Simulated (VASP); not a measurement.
Here is a VASP 6.6.1 calculation.

Contents of INCAR:

```
PREC     = Accurate       # precision mode
ENCUT    = 600            # plane-wave cutoff, eV
EDIFF    = 1E-6           # SCF threshold, eV
ISMEAR   = 0              # smearing method
SIGMA    = 0.1            # smearing width, eV
LREAL    = False          # projectors in reciprocal space
LASPH    = True           # aspherical terms in the spheres
NELM     = 100            # most SCF steps
ALGO     = Normal         # electronic algorithm
ISIF     = 3              # what is computed and relaxed
LWAVE    = False          # write WAVECAR
LCHARG   = False          # write CHGCAR
GGA      = PE             # functional
IBRION   = 2              # ionic algorithm
NSW      = 90             # ionic steps
EDIFFG   = -0.04          # ionic threshold
```

File KPOINTS:

```
regular mesh
0
Gamma
  4 4 2
```

POSCAR

```
CsNbCl2
1.0
    4.0591014600      0.0000000000      0.0000000000
    0.0000000000      4.0591014600      0.0000000000
    0.0000000000      0.0000000000      8.1718463600
Cs Nb Cl
1 1 2
Direct
    0.5000000000      0.5000000000      0.5000000000
    0.5000000000      0.5000000000      0.0000000000
    0.0000000000      0.0000000000      0.7579069700
    0.0000000000      0.0000000000      0.2420930300
```

Potentials or basis: VASP PAW PBE potentials, release 64 (Cs_sv, Nb_sv, Cl).

Run with:

```console
$ cat potpaw_PBE.64/Cs_sv/POTCAR potpaw_PBE.64/Nb_sv/POTCAR potpaw_PBE.64/Cl/POTCAR > POTCAR
$ mpirun -np 1 vasp_std > vasp.out
```

Task: What does it give for the space group after relaxing (to 0.05 Å)?

Result: P4/mmm (No. 123).

Task: Predict the relaxed cell.

Result: a = 3.380 Å, b = 3.380 Å, c = 8.267 Å, α = 90.00°, β = 90.00°, γ = 90.00°.

Task: What does it give for the relaxed volume?

Result: 23.62 Å³/atom.

Forces in eV/Å, atoms in the order of the input:
```
Cs   0.000  0.000  0.000
Nb   0.000  0.000  0.000
Cl   0.000  0.000  0.015
Cl   0.000  0.000 -0.015
```

Caveat: the k mesh is coarse (spacing up to 0.39 Å⁻¹), so the values aren't converged; the volume moved by over 15 % at a fixed basis, so the end points are rough. The run has no spin-orbit coupling, so splittings on Cs are missing.

The PBE cell relaxation behind this (4 atoms in its input) took 3.3 min on one MPI rank of AMD EPYC 9R45 (Zen 5). The host was shared, so the time is rough.
